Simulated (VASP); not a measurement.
Computed with PBE GGA with D3 dispersion (Becke-Johnson damping), VASP's PBE PAW potentials (set 64) (plane waves; VASP).

Input for VASP

File KPOINTS_OPT:
```
k-points along high-symmetry lines
15
Line-mode
Reciprocal
  0.000000   0.000000   0.000000 ! GAMMA
  0.500000   0.000000   0.000000 ! M

  0.500000   0.000000   0.000000 ! M
  0.333333   0.333333   0.000000 ! K

  0.333333   0.333333   0.000000 ! K
  0.000000   0.000000   0.000000 ! GAMMA
```

### INCAR
```
SYSTEM=MoS2 bilayer
PREC=Accurate; ENCUT=400; LREAL=F
LASPH=T; ISYM=0
EDIFF=1E-6; NELM=100; ALGO=Normal
LMAXMIX=4
ISMEAR=0; SIGMA=0.05
GGA=PE; IVDW=12
ISIF=2
LWAVE=F; LCHARG=F; LORBIT=11
LVHAR=T
DIPOL=0.5 0.5 0.5
LDIPOL=T; IDIPOL=3; EFIELD=0.05
```

KPOINTS:
```
Automatic mesh
0
Gamma
12 12 1
0 0 0
```

### POSCAR
```
MoS2 bilayer
1
    3.1543941332     0.0000000000    -0.0000000000
   -1.5771970666     2.7317853521     0.0000000000
   -0.0000000000     0.0000000000    25.4134858807
Mo S
2 4
Direct
  0.6666670000   0.3333330000   0.3807033924
  0.3333330000   0.6666670000   0.6192966076
  0.3333330000   0.6666670000   0.4423137650
  0.3333330000   0.6666670000   0.3190365246
  0.6666670000   0.3333330000   0.6809634754
  0.6666670000   0.3333330000   0.5576862350
```

POTCAR, in this order: Mo_sv S (PBE.64 set). Program: vasp_std.

Output

**OUTCAR**
```
 ion  position               nearest neighbor table
   1  0.667  0.333  0.381-   3 2.40   3 2.40   3 2.40   4 2.40   4 2.40   4 2.40
   2  0.333  0.667  0.619-   6 2.40   6 2.40   6 2.40   5 2.40   5 2.40   5 2.40
   3  0.333  0.667  0.442-   1 2.40   1 2.40   1 2.40
   4  0.333  0.667  0.319-   1 2.40   1 2.40   1 2.40
   5  0.667  0.333  0.681-   2 2.40   2 2.40   2 2.40
   6  0.667  0.333  0.558-   2 2.40   2 2.40   2 2.40
 Subroutine IBZKPT returns following result:
 Found     74 irreducible k-points:

 Following reciprocal coordinates:
            Coordinates               Weight
  0.000000  0.000000  0.000000      1.000000
  0.083333  0.000000  0.000000      2.000000
  0.000000  0.083333  0.000000      2.000000
 -0.083333  0.083333  0.000000      2.000000
  0.166667 -0.000000  0.000000      2.000000
  0.000000  0.166667  0.000000      2.000000
 -0.166667  0.166667  0.000000      2.000000
  0.250000 -0.000000  0.000000      2.000000
  0.000000  0.250000  0.000000      2.000000
 -0.250000  0.250000  0.000000      2.000000
  0.333333 -0.000000  0.000000      2.000000
  0.000000  0.333333  0.000000      2.000000
 -0.333333  0.333333  0.000000      2.000000
  0.416667 -0.000000  0.000000      2.000000
  0.000000  0.416667  0.000000      2.000000
 -0.416667  0.416667  0.000000      2.000000
  0.500000 -0.000000  0.000000      1.000000
  0.000000  0.500000  0.000000      1.000000
  0.500000  0.500000  0.000000      1.000000
  0.083333  0.083333  0.000000      2.000000
 -0.083333  0.166667  0.000000      2.000000
 -0.166667  0.083333  0.000000      2.000000
  0.166667  0.083333  0.000000      2.000000
 -0.083333  0.250000  0.000000      2.000000
 -0.250000  0.166667  0.000000      2.000000
 -0.166667  0.250000  0.000000      2.000000
  0.083333  0.166667  0.000000      2.000000
  0.250000 -0.083333  0.000000      2.000000
  0.250000  0.083333  0.000000      2.000000
 -0.083333  0.333333  0.000000      2.000000
 -0.333333  0.250000  0.000000      2.000000
 -0.250000  0.333333  0.000000      2.000000
  0.083333  0.250000  0.000000      2.000000
  0.333333 -0.083333  0.000000      2.000000
  0.333333  0.083333  0.000000      2.000000
 -0.083333  0.416667  0.000000      2.000000
 -0.416667  0.333333  0.000000      2.000000
 -0.333333  0.416667  0.000000      2.000000
  0.083333  0.333333  0.000000      2.000000
  0.416667 -0.083333  0.000000      2.000000
   k-points           NKPTS =     74   k-points in BZ     NKDIM =     74   number of bands    NBANDS=     31
   number of dos      NEDOS =    301   number of ions     NIONS =      6
   total plane-waves  NPLWV =  96768
   dimension x,y,z NGX =    24 NGY =   24 NGZ =  168
   dimension x,y,z NGXF=    48 NGYF=   48 NGZF=  336
   ions per type =               2   4
   PREC   = accura    normal or accurate (medium, high low for compatibility)
   ISTART =      0    job   : 0-new  1-cont  2-samecut
   ICHARG =      2    charge: 1-file 2-atom 10-const
   ISPIN  =      1    spin polarized calculation?
   LNONCOLLINEAR =      F non collinear calculations
   LSORBIT =      F    spin-orbit coupling
   INIWAV =      1    electr: 0-lowe 1-rand  2-diag
   ENCUT  =  400.0 eV  29.40 Ry    5.42 a.u.   5.14  5.14 41.44*2*pi/ulx,y,z
   NELM   =    100;   NELMIN=  2; NELMDL= -5     # of ELM steps
   EDIFF  = 0.1E-05   stopping-criterion for ELM
   LREAL  =      F    real-space projection
   NLSPLINE    = F    spline interpolate recip. space projectors
   LMAXMIX     =    4 max onsite mixed and CHGCAR
   VOSKOWN=      0    Vosko Wilk Nusair interpolation
   EDIFFG = 0.1E-04   stopping-criterion for IOM
   NSW    =      0    number of steps for IOM
   NBLOCK =      1;   KBLOCK =      1    inner block; outer block
...
```

OSZICAR:
```
       N       E                     dE             d eps       ncg     rms          rms(c)
DAV:   1     0.379843761650E+03    0.37984E+03   -0.25573E+04  5908   0.118E+03
DAV:   2    -0.203210681833E+02   -0.40016E+03   -0.39232E+03  6025   0.315E+02
DAV:   3    -0.457093645571E+02   -0.25388E+02   -0.25106E+02  5644   0.731E+01
DAV:   4    -0.465295702983E+02   -0.82021E+00   -0.81768E+00  6134   0.128E+01
DAV:   5    -0.465527067087E+02   -0.23136E-01   -0.23117E-01  5704   0.205E+00    0.348E+01
DAV:   6    -0.443679382870E+02    0.21848E+01   -0.22647E+01  5195   0.252E+01    0.133E+01
DAV:   7    -0.440142157723E+02    0.35372E+00   -0.10561E+01  5128   0.165E+01    0.840E+00
DAV:   8    -0.436185388132E+02    0.39568E+00   -0.18600E+00  6064   0.752E+00    0.291E+00
DAV:   9    -0.436341701140E+02   -0.15631E-01   -0.21605E-01  6488   0.219E+00    0.152E+00
DAV:  10    -0.436198486634E+02    0.14321E-01   -0.93368E-02  5612   0.168E+00    0.390E-01
DAV:  11    -0.436197028511E+02    0.14581E-03   -0.44579E-03  5858   0.350E-01    0.283E-01
DAV:  12    -0.436191472916E+02    0.55556E-03   -0.10443E-03  5733   0.156E-01    0.113E-01
DAV:  13    -0.436190527056E+02    0.94586E-04   -0.28778E-04  6225   0.830E-02    0.364E-02
DAV:  14    -0.436190466149E+02    0.60908E-05   -0.11163E-04  5456   0.458E-02    0.218E-02
DAV:  15    -0.436191253291E+02   -0.78714E-04   -0.45844E-05  5073   0.244E-02    0.182E-02
DAV:  16    -0.436191751825E+02   -0.49853E-04   -0.65249E-06  5045   0.103E-02    0.127E-02
DAV:  17    -0.436192500344E+02   -0.74852E-04   -0.82746E-06  5018   0.105E-02    0.516E-03
DAV:  18    -0.436192823711E+02   -0.32337E-04   -0.41277E-06  4457   0.564E-03    0.358E-03
DAV:  19    -0.436192993842E+02   -0.17013E-04   -0.14989E-06  4189   0.474E-03    0.222E-03
DAV:  20    -0.436193106874E+02   -0.11303E-04   -0.18920E-06  3844   0.319E-03    0.255E-03
DAV:  21    -0.436193253722E+02   -0.14685E-04   -0.59089E-07  3832   0.281E-03    0.112E-03
DAV:  22    -0.436193329217E+02   -0.75495E-05   -0.23797E-07  3585   0.133E-03    0.879E-04
DAV:  23    -0.436193387746E+02   -0.58529E-05   -0.28789E-07  3605   0.121E-03    0.806E-04
DAV:  24    -0.436193401069E+02   -0.13322E-05   -0.37136E-08  3127   0.544E-04    0.646E-04
DAV:  25    -0.436193414465E+02   -0.13397E-05   -0.66775E-08  3247   0.585E-04    0.180E-04
DAV:  26    -0.436193418176E+02   -0.37109E-06   -0.23631E-08  3001   0.354E-04
   1 F= -.45869168E+02 E0= -.45869168E+02  d E =-.507646E-23
       N       E                     dE             ncg
```

OUTCAR:
```
------------------------ aborting loop because EDIFF is reached ----------------------------------------
 Edisp (eV)   -2.24983
  FORCE on cell =-STRESS in cart. coord.  units (eV):
  Direction    XX          YY          ZZ          XY          YZ          ZX
  --------------------------------------------------------------------------------------
  Total      -0.43794    -0.43788    -0.38378     0.00005     0.00000    -0.00000
  in kB      -3.20403    -3.20361    -2.80781     0.00033     0.00001    -0.00001
  external pressure =       -3.07 kB  Pullay stress =        0.00 kB
  volume of cell :      218.99
      direct lattice vectors                 reciprocal lattice vectors
     3.154394133  0.000000000  0.000000000     0.317018089  0.183030486  0.000000000
    -1.577197067  2.731785352  0.000000000     0.000000000  0.366060972  0.000000000
     0.000000000  0.000000000 25.413485881     0.000000000  0.000000000  0.039349187
 POSITION                                       TOTAL-FORCE (eV/Angst)
 -----------------------------------------------------------------------------------
      1.57720      0.91059      9.67500        -0.000064      0.000037      0.005849
     -0.00000      1.82119     15.73849         0.000064     -0.000037      0.002362
     -0.00000      1.82119     11.24073         0.000032     -0.000019     -0.021754
     -0.00000      1.82119      8.10783         0.000032     -0.000018      0.016524
      1.57720      0.91059     17.30566        -0.000032      0.000019     -0.019968
      1.57720      0.91059     14.17275        -0.000032      0.000019      0.016987
 -----------------------------------------------------------------------------------
    total drift:                               -0.000000      0.000000     -0.000005
  FREE ENERGIE OF THE ION-ELECTRON SYSTEM (eV)
  ---------------------------------------------------
  free  energy   TOTEN  =       -45.8691678922 eV

  energy  without entropy=      -45.8691678922  energy(sigma->0) =      -45.86916789

 total charge

# of ion       s       p       d       tot
------------------------------------------
    1        2.293   6.225   3.957  12.474
    2        2.293   6.225   3.957  12.474
    3        1.365   2.342   0.000   3.707
    4        1.364   2.341   0.000   3.705
    5        1.364   2.342   0.000   3.706
    6        1.366   2.340   0.000   3.706
--------------------------------------------------
tot         10.044  21.814   7.913  39.772
```
(Selected blocks of OUTCAR.)

The cell holds a wide vacuum, so values per volume refer to the whole cell. The sign of EFIELD follows VASP, where electrons move along the field's direction.

The cell is a sheet with vacuum, built from a generated structure.
